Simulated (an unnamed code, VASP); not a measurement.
# Ga14Ge17O55 (amorphous 29Ga2O3-71GeO2 (mol %)) in two plane-wave programs, part 2 of 3

One calculation is typed for both programs; each brings its own data sets. How far apart do they land? Of the first pair: The cell is taken from a series of runs on this material, whose earlier steps may have relaxed, scaled, displaced or heated it; both programs get it as it stands.

VASP 6.6.1 and the unnamed code.

So far. Step 3 (VASP: single point, PBE, pair 1): The run ends at a pressure of -0.14 GPa, with forces up to 0.065 eV/Å.

### Step 4. Comparison

Known differences besides the potentials themselves: the cutoff is 420 eV in the unnamed code and 600 eV in VASP (PREC = Accurate, projectors in real space). Total energies have different zeros and are not compared.

Both answers:

| quantity | unnamed code | VASP | difference |
| --- | --- | --- | --- |
| pressure (GPa) | 0.01 | -0.14 | +0.15 |
| gap on the k mesh (eV) | 2.056 | 2.028 | +0.028 |

Forces on 7 of the 86 atoms, those with the largest forces and the largest differences (eV/Å; atoms numbered as in POSCAR):

| atom | unnamed code x, y, z | VASP x, y, z |
| --- | --- | --- |
| Ga6 | 0.005, 0.001, 0.012 | 0.008, 0.044, 0.042 |
| Ga8 | -0.002, 0.003, -0.006 | 0.062, -0.003, -0.016 |
| Ge22 | 0.005, 0.009, 0.009 | 0.034, 0.052, 0.009 |
| Ge27 | -0.013, 0.020, -0.008 | -0.051, 0.023, -0.025 |
| O46 | -0.001, 0.001, -0.006 | -0.026, -0.030, 0.045 |
| O57 | 0.004, 0.001, -0.002 | 0.054, -0.025, -0.021 |
| O83 | -0.001, 0.004, 0.000 | -0.043, 0.014, -0.037 |

The forces differ by 23 meV/Å r.m.s., where the r.m.s. force is 0.005 eV/Å in the unnamed code and 0.025 eV/Å in VASP: the atoms lie near their places of rest in the unnamed code, so a percentage would say little (all taken over all components). A gap on the mesh is an upper bound, since the band edges may lie between its points.

### Step 5. The unnamed code: relaxation, PBE

The two programs are compared at the cell with which this relaxation starts, whose forces are those of its first step. The cell compared in this pair holds 1116.46 Å³, against 1187.73 Å³ for the pair before.

The structure compared here is the start of the unnamed-code relaxation; VASP solves that cell, so the two are compared at the walk's first step.

Input file input.yaml:

```yaml
crystal:
  lattice:
    - [10.38932, 0.04192, 0.33518]
    - [0.04192, 10.43354, 0.03844]
    - [0.33518, 0.03844, 10.31085]
  atoms:
    - { symbol: Ga, position: [0.02822, 0.93836, 0.84793] }
    - { symbol: Ga, position: [0.07749, 0.19949, 0.54275] }
    - { symbol: Ga, position: [0.78507, 0.09008, 0.89608] }
    - { symbol: Ga, position: [0.97457, 0.15174, 0.1044] }
    - { symbol: Ga, position: [0.88073, 0.10492, 0.37949] }
    - { symbol: Ga, position: [0.10519, 0.32149, 0.25697] }
    - { symbol: Ga, position: [0.09186, 0.92829, 0.32657] }
    - { symbol: Ga, position: [0.06648, 0.23822, 0.83541] }
    - { symbol: Ga, position: [0.49252, 0.40631, 0.17779] }
    - { symbol: Ga, position: [0.57015, 0.74218, 0.2456] }
    - { symbol: Ga, position: [0.05199, 0.58428, 0.16348] }
    - { symbol: Ga, position: [0.83653, 0.80651, 0.36239] }
    - { symbol: Ga, position: [0.86693, 0.88879, 0.10738] }
    - { symbol: Ga, position: [0.28192, 0.488, 0.01366] }
    - { symbol: Ge, position: [0.15162, 0.8092, 0.0611] }
    - { symbol: Ge, position: [0.58791, 0.53039, 0.91871] }
    - { symbol: Ge, position: [0.37496, 0.5328, 0.71457] }
    - { symbol: Ge, position: [0.37584, 0.76201, 0.50399] }
    - { symbol: Ge, position: [0.6645, 0.15457, 0.19885] }
    - { symbol: Ge, position: [0.7559, 0.52356, 0.29165] }
    - { symbol: Ge, position: [0.67565, 0.81223, 0.87656] }
    - { symbol: Ge, position: [0.33683, 0.3394, 0.45351] }
    - { symbol: Ge, position: [0.34279, 0.0724, 0.58198] }
    - { symbol: Ge, position: [0.47548, 0.95362, 0.0624] }
    - { symbol: Ge, position: [0.77334, 0.33826, 0.54238] }
    - { symbol: Ge, position: [0.28112, 0.18345, 0.036] }
    - { symbol: Ge, position: [0.60636, 0.14254, 0.71604] }
    - { symbol: Ge, position: [0.81983, 0.89645, 0.64878] }
    - { symbol: Ge, position: [0.09782, 0.64205, 0.45036] }
    - { symbol: Ge, position: [0.97148, 0.48376, 0.69917] }
    - { symbol: Ge, position: [0.86376, 0.43918, 0.98526] }
    - { symbol: O, position: [0.02009, 0.78522, 0.41344] }
    - { symbol: O, position: [0.80589, 0.8996, 0.93617] }
    - { symbol: O, position: [0.92327, 0.95499, 0.26701] }
    - { symbol: O, position: [0.6322, 0.26782, 0.60564] }
    - { symbol: O, position: [0.79147, 0.10418, 0.08187] }
    - { symbol: O, position: [0.71182, 0.78043, 0.71455] }
    - { symbol: O, position: [0.6369, 0.18207, 0.87348] }
    - { symbol: O, position: [0.73304, 0.81723, 0.21702] }
    - { symbol: O, position: [0.79792, 0.92202, 0.48909] }
    - { symbol: O, position: [0.26386, 0.50858, 0.84181] }
    - { symbol: O, position: [0.16808, 0.3121, 0.42381] }
    - { symbol: O, position: [0.06021, 0.53155, 0.33365] }
    - { symbol: O, position: [0.99037, 0.74775, 0.1105] }
    - { symbol: O, position: [0.12938, 0.42838, 0.11255] }
    - { symbol: O, position: [0.38929, 0.42683, 0.32252] }
    - { symbol: O, position: [0.21046, 0.64915, 0.08387] }
    - { symbol: O, position: [0.94403, 0.24093, 0.25742] }
    - { symbol: O, position: [0.36648, 0.31919, 0.07327] }
    - { symbol: O, position: [0.00836, 0.99007, 0.0316] }
    - { symbol: O, position: [0.31667, 0.92062, 0.5195] }
    - { symbol: O, position: [0.16336, 0.84233, 0.89618] }
    - { symbol: O, position: [0.82032, 0.46151, 0.64104] }
    - { symbol: O, position: [0.4621, 0.52521, 0.04077] }
    - { symbol: O, position: [0.19305, 0.12506, 0.64751] }
    - { symbol: O, position: [0.73542, 0.38996, 0.39032] }
    - { symbol: O, position: [0.15446, 0.17224, 0.15673] }
    - { symbol: O, position: [0.25975, 0.67689, 0.42532] }
    - { symbol: O, position: [0.53115, 0.06444, 0.16898] }
    - { symbol: O, position: [0.74489, 0.03755, 0.71473] }
    - { symbol: O, position: [0.05098, 0.33407, 0.68931] }
    - { symbol: O, position: [0.94784, 0.29161, 0.97785] }
    - { symbol: O, position: [0.05252, 0.06408, 0.42978] }
    - { symbol: O, position: [0.87241, 0.50746, 0.14337] }
    - { symbol: O, position: [0.55238, 0.92036, 0.90843] }
    - { symbol: O, position: [0.66853, 0.66894, 0.95798] }
    - { symbol: O, position: [0.20389, 0.88884, 0.19589] }
    - { symbol: O, position: [0.71007, 0.41818, 0.93768] }
    - { symbol: O, position: [0.06326, 0.5946, 0.61143] }
    - { symbol: O, position: [0.52032, 0.75827, 0.41602] }
    - { symbol: O, position: [0.22083, 0.22621, 0.89125] }
    - { symbol: O, position: [0.95158, 0.52821, 0.86354] }
    - { symbol: O, position: [0.46065, 0.80618, 0.13434] }
    - { symbol: O, position: [0.97021, 0.86946, 0.70142] }
    - { symbol: O, position: [0.3428, 0.03182, 0.00653] }
    - { symbol: O, position: [0.38125, 0.69009, 0.65706] }
    - { symbol: O, position: [0.81645, 0.63619, 0.38902] }
    - { symbol: O, position: [0.63717, 0.31367, 0.1698] }
    - { symbol: O, position: [0.9572, 0.10305, 0.81845] }
    - { symbol: O, position: [0.34615, 0.41495, 0.60063] }
    - { symbol: O, position: [0.4634, 0.0661, 0.69221] }
    - { symbol: O, position: [0.89472, 0.21993, 0.52504] }
    - { symbol: O, position: [0.71157, 0.11786, 0.34941] }
    - { symbol: O, position: [0.39406, 0.18205, 0.45909] }
    - { symbol: O, position: [0.53272, 0.50994, 0.76721] }
    - { symbol: O, position: [0.61053, 0.5652, 0.22918] }
kpoints:
  mp_grid: { grid: [1, 1, 1] }
hamiltonian:
  xc: pbe
scf:
  occupations: { method: gaussian, width: 0.025 }
output:
  forces: true
  eigenvalues: true
  stress: true
relax:
  f_tol: 0.05
  max_steps: 70
```

Run with:

```sh
$ dft run input.yaml --threads 4 --pin off --max-ram 8192MiB --backend cpu --events-out ev --progress --plain --runs-dir out
```

Numbers of over 12 decimals in the logs are rounded to 6 here.

Log:

```text
Warning: output.stress: scf.convergence.dr2_threshold = 1e-7 eV (the SCF's general default) is looser than the 8.6e-9 eV advised for a printed stress (1e-10 eV for each atom of the cell: 86). What an SCF threshold leaves in a stress goes as its square root, and in the free energy as the threshold itself, and one threshold admits the most on a small cell: [figures from the program's tests cut] Every solve of this run  [...]
[...]
Crystal: 86 atoms, lattice volume = 1116.465 Å³
[...]
- { symbol: O, position: [0.811111, 0.898075, 0.927428] }
    - { symbol: O, position: [0.932949, 0.966359, 0.259662] }
    - { symbol: O, position: [0.617442, 0.269560, 0.620498] }
    - { symbol: O, position: [0.792429, 0.093763, 0.084616] }
    - { symbol: O, position: [0.720937, 0.771484, 0.704773] }
    - { symbol: O, position: [0.627593, 0.168408, 0.883169] }
    - { symbol: O, position: [0.736454, 0.818942, 0.213223] }
[...]
- { symbol: O, position: [0.701298, 0.115607, 0.355459] }
    - { symbol: O, position: [0.394314, 0.180587, 0.456814] }
    - { symbol: O, position: [0.534395, 0.520724, 0.758349] }
    - { symbol: O, position: [0.608245, 0.565891, 0.230096] }
```

The job ended after 1.9 min (4 threads of Intel Xeon Platinum 8259CL at 2.50GHz (Skylake/Cascade Lake), shared host; peak memory 1.8 GiB).

### Step 6. VASP: single point, PBE, start cell, pair 2

The same cell, functional, mesh and smearing now go to VASP, with its own data sets.

Input file INCAR:

```
SYSTEM = Ga14Ge17O55
PREC = Accurate
ENCUT = 520
EDIFF = 1E-06
NELM = 120
ISMEAR = 0
SIGMA = 0.025
LREAL = Auto
ALGO = Normal
GGA = PE
NBANDS = 440
LORBIT = 11
LWAVE = .FALSE.
LCHARG = .FALSE.
ISIF = 2
LASPH = .TRUE.
GGA_COMPAT = .FALSE.
EFERMI = MIDGAP
NCORE = 2
```

Input file POSCAR:

```
Ga14Ge17O55
1.0
   10.3893200000      0.0419200000      0.3351800000
    0.0419200000     10.4335400000      0.0384400000
    0.3351800000      0.0384400000     10.3108500000
Ga Ge O
14 17 55
Direct
    0.0282169561      0.9383605894      0.8479292842
    0.0774946800      0.1994901014      0.5427541797
    0.7850732686      0.0900791677      0.8960751537
    0.9745726839      0.1517445601      0.1043958225
    0.8807317819      0.1049204904      0.3794898750
    0.1051937639      0.3214932167      0.2569703715
    0.0918564185      0.9282943255      0.3265713236
    0.0664819171      0.2382221203      0.8354072974
    0.4925226029      0.4063068801      0.1777930857
    0.5701496229      0.7421793924      0.2456022417
    0.0519872071      0.5842826629      0.1634797424
    0.8365346685      0.8065146008      0.3623860194
    0.8669336419      0.8887904336      0.1073777698
    0.2819207123      0.4879989716      0.0136600896
    0.1516171904      0.8091976059      0.0610982988
    0.5879146773      0.5303894462      0.9187074381
    0.3749576309      0.5328022553      0.7145716195
    0.3758407818      0.7620109278      0.5039869639
    0.6644967414      0.1545688643      0.1988519235
    0.7559011186      0.5235616846      0.2916453398
    0.6756500542      0.8122345488      0.8765633598
    0.3368329688      0.3394003484      0.4535080790
    0.3427940136      0.0723971656      0.5819810545
    0.4754795984      0.9536235386      0.0623975191
    0.7733447081      0.3382583806      0.5423789182
    0.2811196753      0.1834498650      0.0360030933
    0.6063556175      0.1425361851      0.7160401551
    0.8198287569      0.8964544883      0.6487777522
    0.0978247172      0.6420531492      0.4503635091
    0.9714756629      0.4837571396      0.6991746716
    0.8637570991      0.4391815026      0.9852634612
    0.0200886811      0.7852239393      0.4134365904
    0.8058856041      0.8996017577      0.9361694304
    0.9232721180      0.9549905847      0.2670126918
    0.6322043464      0.2678206098      0.6056438337
    0.7914659260      0.1041808251      0.0818663583
    0.7118157355      0.7804343874      0.7145495962
    0.6369035272      0.1820690219      0.8734802604
    0.7330412445      0.8172325569      0.2170223421
    0.7979171281      0.9220217468      0.4890878658
    0.2638595610      0.5085790352      0.8418132137
    0.1680825637      0.3120956678      0.4238123073
    0.0602142970      0.5315502144      0.3336470399
    0.9903745963      0.7477458321      0.1104955356
    0.1293846317      0.4283828739      0.1125480267
    0.3892946223      0.4268333925      0.3225154815
    0.2104637213      0.6491519923      0.0838731402
    0.9440288933      0.2409279193      0.2574200116
    0.3664782848      0.3191937410      0.0732717478
    0.0083647521      0.9900699656      0.0316014696
    0.3166696203      0.9206228846      0.5194983860
    0.1633608581      0.8423318259      0.8961788283
    0.8203220778      0.4615087865      0.6410435656
    0.4621014337      0.5252063723      0.0407652045
    0.1930467829      0.1250598705      0.6475108529
    0.7354211861      0.3899603889      0.3903181066
    0.1544612395      0.1722426263      0.1567287542
    0.2597538462      0.6768902787      0.4253205161
    0.5311474740      0.0644401455      0.1689766518
    0.7448863101      0.0375519815      0.7147311336
    0.0509805043      0.3340731742      0.6893098611
    0.9478405899      0.2916055204      0.9778527934
    0.0525211432      0.0640796353      0.4297834555
    0.8724124482      0.5074612533      0.1433711076
    0.5523779445      0.9203610956      0.9084290122
    0.6685289787      0.6689436604      0.9579819571
    0.2038902924      0.8888376241      0.1958900705
    0.7100731214      0.4181791748      0.9376843697
    0.0632607488      0.5945963523      0.6114277657
    0.5203199909      0.7582657717      0.4160230640
    0.2208312687      0.2262111373      0.8912539916
    0.9515844779      0.5282114274      0.8635411695
    0.4606536768      0.8061813688      0.1343350440
    0.9702125564      0.8694619405      0.7014244256
    0.3428016392      0.0318184018      0.0065345386
    0.3812508324      0.6900879698      0.6570637110
    0.8164480866      0.6361906614      0.3890162073
    0.6371675598      0.3136675418      0.1697994634
    0.9571995350      0.1030535195      0.8184489623
    0.3461521506      0.4149503437      0.6006319587
    0.4634004252      0.0661008478      0.6922064164
    0.8947165238      0.2199263887      0.5250444867
    0.7115716426      0.1178640979      0.3494052111
    0.3940575710      0.1820507360      0.4590913216
    0.5327173825      0.5099397812      0.7672055847
    0.6105299056      0.5651961772      0.2291795968
```

Input file KPOINTS:

```
Automatic mesh
0
Gamma
1 1 1
0 0 0
```

The projector-augmented-wave data sets are Ga_d, Ge_d and O (PBE family, release 64).

Run with:

```sh
$ mpirun -np 8 vasp_gam
```

Log:

```text
[... set-up lines as in an earlier step ...]
 entering main loop
       N       E                     dE             d eps       ncg     rms          rms(c)
DAV:   1     0.240951000904E+05    0.24095E+05   -0.24423E+05   984   0.437E+03
DAV:   2     0.566377764294E+04   -0.18431E+05   -0.17305E+05   880   0.118E+03
DAV:   3     0.343448561604E+03   -0.53203E+04   -0.49742E+04  1088   0.413E+02
DAV:   4    -0.523791029136E+03   -0.86724E+03   -0.84408E+03  1032   0.181E+02
[...]
DAV:  19    -0.523495708528E+03   -0.99563E-06   -0.14233E-05  1056   0.180E-02    0.601E-03
DAV:  20    -0.523495707246E+03    0.12818E-05   -0.42924E-06   816   0.117E-02    0.330E-03
DAV:  21    -0.523495707189E+03    0.57291E-07   -0.45275E-06   704   0.724E-03
   1 F= -.52349571E+03 E0= -.52349571E+03  d E =0.000000E+00
```

Parts of OUTCAR (step 6):

```text
  Total       68.2590806     68.5481537     72.6795666     -1.0286732     -0.5557771      3.3278603
  in kB       97.9548732     98.3697063    104.2984709     -1.4761926     -0.7975653      4.7756303
  external PRESSURE =     100.2076834 kB  Pullay stress =       0.0000000 kB

 POSITION                                       TOTAL-FORCE (eV/Angst)
 -----------------------------------------------------------------------------------
      0.61670      9.82420      8.78840         0.190351     -0.018870     -0.103787
      0.99540      2.10550      5.62990        -0.180269      0.132989      0.236299
      8.46050      1.00720      9.50590         0.143458      0.104665      0.123327
     10.16650      1.62810      1.40890         0.072427     -0.037771     -0.156237
      9.28180      1.14620      4.21210        -0.106499     -0.162945      0.176596
      1.19250      3.36860      2.69720         0.108198      0.325124      0.318487
      1.10270      9.70180      3.43370         0.539456      0.094918      0.177704
      0.98070      2.52040      8.64520         0.083228      0.045438     -0.089014
      5.19360      4.26670      2.01390         0.005180      0.175188     -0.019405
[...]
7.97300      5.50550      3.28060         0.188456     -0.332086     -0.347909
      7.34740      8.53650      9.29580        -0.100509     -0.121379     -0.009127
      3.66570      3.57270      4.80200        -0.011236      0.024311      0.124641
      3.75950      0.79210      6.11840         0.053179     -0.178600      0.084773
[...]
-----------------------------------------------------------------------------------
    total drift:                                0.009363     -0.008685      0.004134

  FREE ENERGIE OF THE ION-ELECTRON SYSTEM (eV)
  ---------------------------------------------------
  free  energy   TOTEN  =      -523.4957071887 eV

  energy  without entropy=     -523.4957071887  energy(sigma->0) =     -523.49570719

[... 3 further parts left out ...]
[key lines of the parts left out:]
E-fermi :   2.9906
```

The run ends at a pressure of 10.02 GPa, with forces up to 1.1 eV/Å.

### Step 7. Differences

What differs besides the data sets and the points named for the pairs above, as far as they apply: the cutoff is 420 eV in the unnamed code and 520 eV in VASP (PREC = Accurate, projectors in real space). Total energies have different zeros and are not compared.

Forces on 10 of the 86 atoms, those with the largest forces and the largest differences (eV/Å; atoms numbered as in POSCAR):

| atom | unnamed code x, y, z | VASP x, y, z |
| --- | --- | --- |
| Ga8 | 0.003, 0.058, -0.077 | 0.083, 0.045, -0.089 |
| O32 | -0.253, 0.267, 0.137 | -0.217, 0.206, 0.160 |
| O37 | -0.343, -0.773, -0.629 | -0.334, -0.750, -0.602 |
| O38 | -0.358, 0.577, 0.843 | -0.403, 0.597, 0.830 |
| O46 | -0.046, 0.628, -0.286 | -0.072, 0.578, -0.221 |
| O52 | 0.580, -0.217, -0.717 | 0.597, -0.236, -0.678 |
| O73 | -0.504, -0.634, -0.026 | -0.498, -0.582, -0.053 |
| O74 | 0.671, -0.426, -0.216 | 0.618, -0.424, -0.254 |
| O83 | -0.362, -0.174, 0.797 | -0.398, -0.162, 0.741 |
| O84 | 0.513, -0.298, -0.530 | 0.491, -0.284, -0.503 |

The forces differ by 31 meV/Å r.m.s., which is 10.4 % of the r.m.s. force of 0.294 eV/Å (both taken over all components).

### Step 8. The unnamed code: relaxation, PBE

This run makes the geometry at which the two programs are then compared.

The structure compared here is the end of the unnamed-code relaxation.

This is the run of step 5 again, met here at its other cell.

[end of part 2 of 3]

[Lines on the potential files, build, host, timing and source positions are cut from VASP's logs without a mark.]

[Logs are printed without paths, hosts, clocks, repeated set-up lines and the standing remarks that a program may print on its own settings, such as how far it seeks lower states.]

[Hosts, paths, dates, database ids (printed as entryN), source tags and the programs' standing remarks are cut or masked in the printed files.]

[VASP runs that did not converge can be left out without a line of their own.]
